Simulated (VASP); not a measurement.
Calculation: PBE GGA, VASP's PBE PAW potentials (set 64) (plane waves; VASP).

A VASP calculation is set up with these files.

### KPOINTS
```
kpoints
0
gamma
  1 1 1
0 0 0
```

### POSCAR
```
Sb atom
1
   12.0000000000     0.0000000000     0.0000000000
    0.0000000000    12.5000000000     0.0000000000
    0.0000000000     0.0000000000    13.0000000000
Sb
1
Direct
  0.0000000000   0.0000000000   0.0000000000
```

### INCAR
```
! general
SYSTEM  = Sb atom
PREC    = Normal
ENCUT   = 520   ! plane-wave cut-off (eV)
LREAL   = .FALSE.   ! projection in real space or not
LASPH   = .TRUE.   ! aspherical one-centre terms
ISYM    = 0

! electronic loop
EDIFF   = 1E-6
NELM    = 100
ALGO    = Normal   ! blocked Davidson
LMAXMIX = 4

! smearing
ISMEAR  = 0   ! Gaussian
SIGMA   = 0.01   ! width (eV)

! functional
GGA     = PE

! spin
ISPIN   = 2   ! spin-polarised
MAGMOM  = 3
NUPDOWN = 3

! output
LWAVE   = .TRUE.
LCHARG  = .FALSE.
LORBIT  = 10
```

POTCAR, in this order: Sb (PBE.64 set). Program: vasp_gam.

The run wrote:

**OSZICAR**
```
       N       E                     dE             d eps       ncg     rms          rms(c)
DAV:   1     0.212288338435E+02    0.21229E+02   -0.62112E+02    32   0.232E+02
DAV:   2     0.409802806140E+01   -0.17131E+02   -0.17131E+02    64   0.303E+01
DAV:   3    -0.104200537086E+01   -0.51400E+01   -0.51400E+01    40   0.176E+01
DAV:   4    -0.136880188688E+01   -0.32680E+00   -0.32680E+00    32   0.590E+00
DAV:   5    -0.137618565850E+01   -0.73838E-02   -0.73838E-02    48   0.118E+00    0.154E+00
DAV:   6    -0.141750065299E+01   -0.41315E-01   -0.77375E-02    48   0.147E+00    0.632E-01
DAV:   7    -0.142165365416E+01   -0.41530E-02   -0.62657E-03    48   0.415E-01    0.217E-01
DAV:   8    -0.142009803369E+01    0.15556E-02   -0.32798E-03    56   0.192E-01    0.112E-01
DAV:   9    -0.142439586183E+01   -0.42978E-02   -0.72040E-04    32   0.100E-01    0.288E-02
DAV:  10    -0.142835415254E+01   -0.39583E-02   -0.40365E-05    64   0.279E-02    0.143E-02
DAV:  11    -0.142939309402E+01   -0.10389E-02   -0.34070E-05    48   0.278E-02    0.947E-03
DAV:  12    -0.142953811405E+01   -0.14502E-03   -0.37428E-05    48   0.301E-02    0.494E-03
DAV:  13    -0.142944958420E+01    0.88530E-04   -0.15323E-05    48   0.270E-02    0.278E-03
DAV:  14    -0.142954107241E+01   -0.91488E-04   -0.18254E-05    32   0.321E-02    0.182E-03
DAV:  15    -0.142971074081E+01   -0.16967E-03   -0.19935E-05    48   0.246E-02    0.111E-03
DAV:  16    -0.142992261140E+01   -0.21187E-03   -0.39196E-06    32   0.115E-02    0.668E-04
DAV:  17    -0.143000105698E+01   -0.78446E-04   -0.11244E-06    32   0.406E-03    0.370E-04
DAV:  18    -0.142999414255E+01    0.69144E-05   -0.64700E-07    32   0.271E-03    0.264E-04
DAV:  19    -0.143002426289E+01   -0.30120E-04   -0.52028E-07    32   0.244E-03    0.167E-04
DAV:  20    -0.143004954232E+01   -0.25279E-04   -0.27869E-07    48   0.163E-03    0.109E-04
DAV:  21    -0.143005528408E+01   -0.57418E-05   -0.28764E-08    40   0.633E-04    0.637E-05
DAV:  22    -0.143005754726E+01   -0.22632E-05   -0.37302E-08    64   0.704E-04    0.379E-05
DAV:  23    -0.143005906951E+01   -0.15222E-05   -0.19966E-08    56   0.521E-04    0.176E-05
DAV:  24    -0.143005934473E+01   -0.27522E-06   -0.10307E-09    48   0.158E-04
   1 F= -.14300593E+01 E0= -.14300593E+01  d E =-.420801E-17  mag=     3.0000
```

OUTCAR:
```
------------------------ aborting loop because EDIFF is reached ----------------------------------------
  FORCE on cell =-STRESS in cart. coord.  units (eV):
  Direction    XX          YY          ZZ          XY          YZ          ZX
  --------------------------------------------------------------------------------------
  Total        0.0003972      0.0002381     -0.0003405     -0.0000000      0.0000002      0.0000001
  in kB        0.0003263      0.0001956     -0.0002798     -0.0000000      0.0000002      0.0000001
  external PRESSURE =       0.0000807 kB  Pullay stress =       0.0000000 kB
  volume of cell :     1950.00
      direct lattice vectors                 reciprocal lattice vectors
    12.000000000  0.000000000  0.000000000     0.083333333  0.000000000  0.000000000
     0.000000000 12.500000000  0.000000000     0.000000000  0.080000000  0.000000000
     0.000000000  0.000000000 13.000000000     0.000000000  0.000000000  0.076923077
 POSITION                                       TOTAL-FORCE (eV/Angst)
 -----------------------------------------------------------------------------------
      0.00000      0.00000      0.00000         0.000000     -0.000000      0.000000
 -----------------------------------------------------------------------------------
    total drift:                                0.000000     -0.000000      0.000000
  FREE ENERGIE OF THE ION-ELECTRON SYSTEM (eV)
  ---------------------------------------------------
  free  energy   TOTEN  =        -1.4300593447 eV

  energy  without entropy=       -1.4300593447  energy(sigma->0) =       -1.43005934

 total charge

# of ion       s       p       d       tot
------------------------------------------
    1        1.243   1.074   0.000   2.317

 magnetization (x)

# of ion       s       p       d       tot
------------------------------------------
    1       -0.008   1.074  -0.000   1.066
```
(Selected blocks of OUTCAR.)

The moment of 3 is that of the half-filled 5p shell, the atom's ground state by Hund's rule.

The cell is a free atom in a box.
